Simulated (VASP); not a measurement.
These are PBEsol GGA, VASP's PBE PAW potentials (set 64) (plane waves; VASP 6.6.1) values and carry that method's errors.

VASP ran on this input.

### KPOINTS
```
Automatic mesh
0
Gamma
7 7 7
0 0 0
```

### POSCAR
```
BeBr2
1
   -2.8658203117     5.2903155263     2.7621995874
    2.8658203117    -5.2903155263     2.7621995874
    2.8658203117     5.2903155263    -2.7621995874
Be Br
2 4
Direct
  0.2500000000   0.2500000000   1.0000000000
  0.7500000000   0.7500000000   1.0000000000
  0.1131277464   0.2089630956   0.3220908420
  0.8868722536   0.7910369044   0.6779091580
  0.3868722536   0.7089630956   0.0958353492
  0.6131277464   0.2910369044   0.9041646508
```

### INCAR
```
! general
SYSTEM  = BeBr2
PREC    = Accurate
ENCUT   = 400
LREAL   = .FALSE.
LASPH   = .TRUE.
NBANDS  = 60

! electronic loop
EDIFF   = 1E-7
NELM    = 100
ALGO    = Normal
LMAXMIX = 4

! smearing
ISMEAR  = 0
SIGMA   = 0.01

! functional
GGA     = PS

! output
LWAVE   = .FALSE.
LCHARG  = .FALSE.
NEDOS   = 1001

! other
LOPTICS = .TRUE.
CSHIFT  = 0.1
```

POTCAR, in this order: Be Br (PBE.64 set). Program: vasp_std.

The run wrote:

**OSZICAR**
```
       N       E                     dE             d eps       ncg     rms          rms(c)
DAV:   1     0.143184552792E+03    0.14318E+03   -0.92419E+03  7680   0.356E+02
DAV:   2    -0.115517711251E+02   -0.15474E+03   -0.14521E+03  9460   0.100E+02
DAV:   3    -0.216398231367E+02   -0.10088E+02   -0.99677E+01  9704   0.257E+01
DAV:   4    -0.217136053322E+02   -0.73782E-01   -0.73761E-01  9224   0.231E+00
DAV:   5    -0.217140290736E+02   -0.42374E-03   -0.42373E-03  9428   0.181E-01    0.907E+00
DAV:   6    -0.214914206157E+02    0.22261E+00   -0.48145E-02  8680   0.105E+00    0.478E+00
DAV:   7    -0.214504038400E+02    0.41017E-01   -0.10411E-01  8848   0.965E-01    0.695E-01
DAV:   8    -0.214528991589E+02   -0.24953E-02   -0.11035E-02  8592   0.323E-01    0.396E-01
DAV:   9    -0.214535712873E+02   -0.67213E-03   -0.97654E-04  9272   0.812E-02    0.788E-02
DAV:  10    -0.214536223217E+02   -0.51034E-04   -0.65807E-05  8992   0.230E-02    0.283E-02
DAV:  11    -0.214537011461E+02   -0.78824E-04   -0.48014E-05  8712   0.182E-02    0.930E-03
DAV:  12    -0.214537034185E+02   -0.22724E-05   -0.30909E-06  9700   0.528E-03    0.689E-03
DAV:  13    -0.214537049724E+02   -0.15538E-05   -0.13932E-06  8616   0.279E-03    0.187E-03
DAV:  14    -0.214537049830E+02   -0.10587E-07   -0.46187E-08  8748   0.662E-04
   1 F= -.21453705E+02 E0= -.21453705E+02  d E =-.916218E-12
 imaginary and real dielectric function
```

File OUTCAR:
```
------------------------ aborting loop because EDIFF is reached ----------------------------------------
  FORCE on cell =-STRESS in cart. coord.  units (eV):
  Direction    XX          YY          ZZ          XY          YZ          ZX
  --------------------------------------------------------------------------------------
  Total        0.0350055      0.0464165     -0.0900872     -0.0000000      0.0000000      0.0000000
  in kB        0.3348120      0.4439530     -0.8616442     -0.0000000      0.0000000      0.0000000
  external PRESSURE =      -0.0276264 kB  Pullay stress =       0.0000000 kB
  volume of cell :      167.51
      direct lattice vectors                 reciprocal lattice vectors
    -2.865820312  5.290315526  2.762199587     0.000000000  0.094512321  0.181015160
     2.865820312 -5.290315526  2.762199587     0.174470115  0.000000000  0.181015160
     2.865820312  5.290315526 -2.762199587     0.174470115  0.094512321  0.000000000
 POSITION                                       TOTAL-FORCE (eV/Angst)
 -----------------------------------------------------------------------------------
      0.00000      0.00000      1.38110         0.000000      0.000000      0.000000
      0.00000      0.00000      4.14330         0.000000      0.000000      0.000000
      1.19770      1.19696     -0.00000        -0.010826     -0.008977      0.000000
      1.66812      4.09335      2.76220         0.010826      0.008977     -0.000000
      1.19770     -1.19696      2.76220        -0.010826      0.008977     -0.000000
      1.66812      6.48728      0.00000         0.010826     -0.008977      0.000000
 -----------------------------------------------------------------------------------
    total drift:                               -0.000000     -0.000000      0.000000
  FREE ENERGIE OF THE ION-ELECTRON SYSTEM (eV)
  ---------------------------------------------------
  free  energy   TOTEN  =       -21.4537049830 eV

  energy  without entropy=      -21.4537049830  energy(sigma->0) =      -21.45370498

 plasma frequency squared (from intraband transitions) (eV^2)
  --------------------------------------------------------------------------------------
       0.000       0.000       0.000
       0.000       0.000       0.000
       0.000       0.000       0.000

 plasma frequency squared (from interband transitions, int dw w eps(2)(w)) (eV^2)
  --------------------------------------------------------------------------------------
     239.723       0.000       0.000      -0.000       0.000       0.000
       0.000       0.000     239.991       0.000       0.000       0.000
       0.000       0.000       0.000       0.000     241.400       0.000
```
(Selected blocks of OUTCAR.)

Without a dispersion term in the relaxation, distances and binding between the weakly bound layers, chains or molecules are unreliable, and so is what depends on them.

The structure comes from a computed database's BeBr2 entry (Ibam); how it stands against other phases isn't given here. It was relaxed first.
